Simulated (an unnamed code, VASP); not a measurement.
# Nb2NF2 in VASP and in the unnamed code

```
Nb N F
1.0
     3.25160    0.00000    0.00000
    -1.62580    2.81597    0.00000
     0.00000    0.00000   34.00000
Nb N F
2 1 2
Direct
  0.33333 0.66667 0.52994
  0.66667 0.33333 0.47006
  0.00000 0.00000 0.50000
  0.66667 0.33333 0.56884
  0.33333 0.66667 0.43116
```

The cell was built by a generator and needn't be a form met in nature.

Alike in both runs: functional PBE; dispersion D3(BJ); k mesh 12 × 12 × 1; occupations gaussian, width 0.1 eV; no spin polarisation.

The unnamed code relaxed the structure, and its values are those at the end. VASP's run is a single point on that final structure, the one shown.

```csv
,VASP,unnamed code
version,VASP 6.6.1,unnamed code
potentials or method,"VASP PAW PBE potentials, release 64 (Nb_sv, N, F)","scalar-relativistic, plane waves, PAW"
plane-wave cutoff (eV),520,420
valence electrons in the cell,45,45
```

The unnamed code gave:

- gap on the k mesh at the Fermi level (eV): none
- rms of the force components (eV/Å): 0.000
- work function, face that differs most (eV): 3.91

Q: Estimate VASP's values.

A: gap on the k mesh at the Fermi level (eV): none; rms of the force components (eV/Å): 0.010; work function, face that differs most (eV): 3.78.

A gap of «none» marks a metal or a gap that the smearing closes. With one functional, cell and mesh, what is left measures potentials, basis and numerics.

Caveats: an odd number of electrons without spin polarisation forces a metal; a magnetic or distorted state may lie lower.

Time and hardware:

|  | VASP | unnamed code |
| --- | --- | --- |
| wall time | not given | 74 s |
| run on | 1 core | 1 thread |
| processor | Intel Xeon Platinum 8175M (Skylake/Cascade Lake) | Intel Xeon Platinum 8259CL (Skylake/Cascade Lake) |
| launch command | `mpirun -np 1 vasp_std > vasp.out` | `dft run input.yaml --threads 1 --pin off --max-ram 3072MiB --backend cpu --events-out ev --progress --plain --runs-dir out` |

Each time is that of a single run on a host shared with other jobs, which can slow it. The unnamed code's time covers its whole relaxation, of 5 steps. The unnamed code was a development build. These times show the scale of the cost.
